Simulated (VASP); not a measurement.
A run of VASP 6.6.1 is set up as follows.

File INCAR:

```
SYSTEM = SnSeS
PREC = Accurate ; ENCUT = 520
EDIFF = 1E-7 ; ISMEAR = 0
SIGMA = 0.01 ; LREAL = .FALSE.
LASPH = .TRUE. ; NELM = 100
ALGO = Fast ; ISIF = 2
LWAVE = .FALSE. ; LCHARG = .TRUE.
LDIPOL = .TRUE. ; IDIPOL = 3
DIPOL = 0.5 0.5 0.500 ; GGA = PE
IVDW = 12 ; LELF = .TRUE.
LVHAR = .TRUE. ; LVACPOTAV = .TRUE.
NBANDS = 20
```

Contents of KPOINTS:

```
Automatic mesh
0
G
  12 12 1
  0 0 0
```

Contents of POSCAR:

```
SnSeS
1.0
    3.6699544114      0.0000000000      0.0000000000
   -1.8349772057      3.1782737510      0.0000000000
    0.0000000000      0.0000000000     32.0000000000
Sn S Se
1 1 1
Direct
    0.0000000000      0.0000000000      0.5016761038
    0.3333333333      0.6666666667      0.5512550525
    0.3333333333      0.6666666667      0.4470688437
```

Potentials or basis: VASP PAW PBE potentials, release 64 (Sn_d, S, Se).

Run with:

```bash
$ cat potpaw_PBE.64/Sn_d/POTCAR potpaw_PBE.64/S/POTCAR potpaw_PBE.64/Se/POTCAR > POTCAR
$ mpirun -np 1 vasp_std > vasp.out
```

Problem. What does it give for the dispersion energy per atom?

Solution. -0.245 eV.

Problem. What does it give for the ionisation potential of the upper face?

Solution. 5.90 eV.

Problem. Predict the largest force.

Solution. 0.013 eV/Å.

Forces on the atoms (eV/Å):
```
Sn   0.000  0.000  0.013
S    0.000  0.000 -0.008
Se   0.000  0.000 -0.005
```

Time and hardware: the PBE+D3(BJ) single point behind this (3 atoms in its input) took 5.4 min of wall time on one MPI rank of AMD EPYC 7R13 (Zen 3). The host was shared with other jobs.
